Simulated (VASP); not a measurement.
Given:

```yaml
crystal:
  lattice:
    - [0.00000, 2.43663, 2.43663]
    - [2.44888, -0.01224, 2.44888]
    - [2.44888, 2.44888, -0.01224]
  atoms:
    - { symbol: Eu, position: [0.00000, 0.00000, 0.00000] }
    - { symbol: O, position: [0.50000, 0.50000, 0.50000] }
```

These are PBEsol GGA, VASP's PBE PAW potentials (set 64) (plane waves; VASP) values and carry that method's errors. Run with 600 eV cut-off, 8×8×8 Γ-centred mesh, Gaussian smearing of 0.050 eV, potentials Eu_2 O.

The 4f electrons are frozen in the core of the lanthanide potential, so 4f levels, which can set the real gap, and their magnetism are missing.

Estimate the energy per atom (σ→0).

```json
{
  "energy per atom (σ→0)": "-678.0 kJ/mol-atom"
}
```

The compound is EuO in the rock salt structure. This cell was strained or had an atom moved on purpose.
